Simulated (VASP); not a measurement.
Output of a VASP run:

OUTCAR:
```
 ion  position               nearest neighbor table
   1  0.000  0.500  0.500-   5 2.55   5 2.55   4 3.60   2 3.60   3 3.60   4 3.60   2 3.60   4 3.60
                             4 3.60   2 3.60   3 3.60   3 3.60   3 3.60   2 3.60
   2  0.500  0.000  0.500-   5 2.55   5 2.55   4 3.60   1 3.60   3 3.60   4 3.60   1 3.60   3 3.60
                             3 3.60   3 3.60   1 3.60   4 3.60   4 3.60   1 3.60
   3  0.500  0.500  0.000-   5 2.55   5 2.55   4 3.60   1 3.60   1 3.60   2 3.60   2 3.60   2 3.60
                             4 3.60   2 3.60   1 3.60   4 3.60   1 3.60   4 3.60
   4  0.000  0.000  0.000-   1 3.60   2 3.60   3 3.60   1 3.60   2 3.60   1 3.60   3 3.60   1 3.60
                             2 3.60   3 3.60   2 3.60   3 3.60
   5  0.500  0.500  0.500-   1 2.55   2 2.55   3 2.55   3 2.55   2 2.55   1 2.55
  LATTYP: Found a simple cubic cell.
 ALAT       =     5.0956700000
 Subroutine PRICEL returns:
 Original cell was already a primitive cell.
 Subroutine GETGRP returns: Found 48 space group operations
The static configuration has the point symmetry O_h .
The dynamic configuration has the point symmetry O_h .
 Subroutine INISYM returns: Found 48 space group operations
 Subroutine IBZKPT returns following result:
 Found     10 irreducible k-points:

 Following reciprocal coordinates:
            Coordinates               Weight
  0.000000  0.000000  0.000000      1.000000
  0.250000  0.000000  0.000000      6.000000
  0.500000  0.000000  0.000000      3.000000
  0.250000  0.250000  0.000000     12.000000
  0.500000  0.250000  0.000000     12.000000
  0.500000  0.500000  0.000000      3.000000
  0.250000  0.250000  0.250000      8.000000
  0.500000  0.250000  0.250000     12.000000
  0.500000  0.500000  0.250000      6.000000
  0.500000  0.500000  0.500000      1.000000
   k-points           NKPTS =     10   k-points in BZ     NKDIM =     10   number of bands    NBANDS=     24
   number of dos      NEDOS =    301   number of ions     NIONS =      5
   total plane-waves  NPLWV =  64000
   dimension x,y,z NGX =    40 NGY =   40 NGZ =   40
   dimension x,y,z NGXF=    80 NGYF=   80 NGZF=   80
   ions per type =               3   1   1
   PREC   = accura    normal or accurate (medium, high low for compatibility)
   ISTART =      0    job   : 0-new  1-cont  2-samecut
   ICHARG =      2    charge: 1-file 2-atom 10-const
   ISPIN  =      1    spin polarized calculation?
   LNONCOLLINEAR =      F non collinear calculations
   LSORBIT =      F    spin-orbit coupling
   INIWAV =      1    electr: 0-lowe 1-rand  2-diag
   ENCUT  =  520.0 eV  38.22 Ry    6.18 a.u.   9.47  9.47  9.47*2*pi/ulx,y,z
   NELM   =    100;   NELMIN=  2; NELMDL= -5     # of ELM steps
   EDIFF  = 0.1E-05   stopping-criterion for ELM
   LREAL  =      F    real-space projection
   NLSPLINE    = F    spline interpolate recip. space projectors
   LMAXMIX     =    4 max onsite mixed and CHGCAR
   VOSKOWN=      0    Vosko Wilk Nusair interpolation
   EDIFFG = 0.1E-04   stopping-criterion for IOM
   NSW    =      0    number of steps for IOM
   NBLOCK =      1;   KBLOCK =      1    inner block; outer block
   IBRION =     -1    ionic relax: 0-MD 1-quasi-New 2-CG
   NFREE  =      0    steps in history (QN), initial steepest desc. (CG)
   ISIF   =      2    stress and relaxation
   ISYM   =      2    0-nonsym 1-usesym 2-fastsym
   TEIN   =    0.0    initial temperature
   TEBEG  =    0.0;   TEEND  =   0.0 temperature during run
   SMASS  =  -3.00    Nose mass-parameter (am)
   PSTRESS=    0.0 pullay stress
   NELECT =      39.9000    total number of electrons
   EFERMI =   0.00;   METHOD = LEGACY
   ISMEAR =     0;   SIGMA  =   0.05  broadening in eV -4-tet -1-fermi 0-gaus
   IALGO  =     38    algorithm
   LDIAG  =      T    sub-space diagonalisation (order eigenvalues)
   IMIX   =      4    mixing-type and parameters
     AMIX     =   0.40;   BMIX     =  1.00
     AMIX_MAG =   1.60;   BMIX_MAG =  1.00
     AMIN     =   0.10
   GGA     = PE    functional components
   VOSKOWN =     0    Vosko Wilk Nusair interpolation
   LHFCALC =     F    Hartree Fock is set to
   LHFONE  =     F    Hartree Fock one center treatment
   AEXX    =    0.0000 exact exchange contribution
   IVDW    =     0    specifies the selected vdW correction
   LEPSILON=     F    determine dielectric tensor
...
```

### OSZICAR
```
       N       E                     dE             d eps       ncg     rms          rms(c)
DAV:   1     0.246196564161E+03    0.24620E+03   -0.19265E+04   480   0.147E+03
DAV:   2    -0.874677698564E+01   -0.25494E+03   -0.25254E+03   648   0.320E+02
DAV:   3    -0.274275886845E+02   -0.18681E+02   -0.18609E+02   680   0.771E+01
DAV:   4    -0.281767552634E+02   -0.74917E+00   -0.74883E+00   760   0.138E+01
DAV:   5    -0.281958164696E+02   -0.19061E-01   -0.19061E-01   664   0.190E+00    0.285E+01
DAV:   6    -0.228019830200E+02    0.53938E+01   -0.40446E+01   536   0.220E+01    0.330E+01
DAV:   7    -0.227204006366E+02    0.81582E-01   -0.35601E+00   616   0.843E+00    0.201E+01
DAV:   8    -0.226022496166E+02    0.11815E+00   -0.15629E+00   552   0.536E+00    0.271E+00
DAV:   9    -0.225372672475E+02    0.64982E-01   -0.53268E-01   688   0.259E+00    0.106E+00
DAV:  10    -0.225415737681E+02   -0.43065E-02   -0.43939E-02   600   0.840E-01    0.544E-01
DAV:  11    -0.225422185701E+02   -0.64480E-03   -0.39496E-03   680   0.292E-01    0.199E-01
DAV:  12    -0.225419789679E+02    0.23960E-03   -0.20316E-03   688   0.146E-01    0.539E-02
DAV:  13    -0.225419947055E+02   -0.15738E-04   -0.17146E-04   640   0.537E-02    0.311E-02
DAV:  14    -0.225420025262E+02   -0.78207E-05   -0.69610E-05   688   0.300E-02    0.203E-02
DAV:  15    -0.225419964727E+02    0.60535E-05   -0.40728E-05   544   0.206E-02    0.567E-03
DAV:  16    -0.225419965539E+02   -0.81176E-07   -0.32007E-06   504   0.817E-03
   1 F= -.22541997E+02 E0= -.22541722E+02  d E =-.549577E-03
```

### OUTCAR
```
------------------------ aborting loop because EDIFF is reached ----------------------------------------
  FORCE on cell =-STRESS in cart. coord.  units (eV):
  Direction    XX          YY          ZZ          XY          YZ          ZX
  --------------------------------------------------------------------------------------
  Total        0.0389249      0.0389249      0.0389249     -0.0000000     -0.0000000      0.0000000
  in kB        0.4713402      0.4713402      0.4713402     -0.0000000     -0.0000000      0.0000000
  external PRESSURE =       0.4713402 kB  Pullay stress =       0.0000000 kB
  volume of cell :      132.31
      direct lattice vectors                 reciprocal lattice vectors
     5.095670000  0.000000000  0.000000000     0.196245047  0.000000000  0.000000000
     0.000000000  5.095670000  0.000000000     0.000000000  0.196245047  0.000000000
     0.000000000  0.000000000  5.095670000     0.000000000  0.000000000  0.196245047
  FREE ENERGIE OF THE ION-ELECTRON SYSTEM (eV)
  ---------------------------------------------------
  free  energy   TOTEN  =       -22.5419965539 eV

  energy  without entropy=      -22.5414469770  energy(sigma->0) =      -22.54172177
```
(Selected blocks of OUTCAR.)

### POSCAR
```
Sr3AsN
1
    5.0956700000     0.0000000000     0.0000000000
    0.0000000000     5.0956700000     0.0000000000
    0.0000000000     0.0000000000     5.0956700000
Sr As N
3 1 1
Direct
  0.0000000000   0.5000000000   0.5000000000
  0.5000000000   0.0000000000   0.5000000000
  0.5000000000   0.5000000000   0.0000000000
  0.0000000000   0.0000000000   0.0000000000
  0.5000000000   0.5000000000   0.5000000000
```

Question: Write an INCAR and KPOINTS that could have produced this output.

Answer: This is not unique; one that fits is the input of the run itself, PBE GGA, plane waves, VASP's PBE PAW potentials (set 64).

KPOINTS:
```
Automatic mesh
0
gamma
  4 4 4
```

INCAR:
```
# general
SYSTEM   =  Sr3AsN
PREC     =  Accurate
ENCUT    =  520
LREAL    =  F
LASPH    =  T
NELECT   =  39.9

# electronic loop
EDIFF    =  1E-6
NELM     =  100
ALGO     =  Normal
LMAXMIX  =  4

# smearing
ISMEAR   =  0
SIGMA    =  0.05

# functional
GGA      =  PE

# ions
ISIF     =  2

# output
LWAVE    =  F
LCHARG   =  F
```

POTCAR, in this order: Sr_sv As N (PBE.64 set). Program: vasp_std.

The cell is charged, with a uniform compensating background.

The structure comes from a computed database's Sr3AsN entry (Pm-3m); how it stands against other phases isn't given here. The cell was not relaxed at this level. The run is one of a series of settings (NELECT = 39.9 against the base run), some of them coarse on purpose.
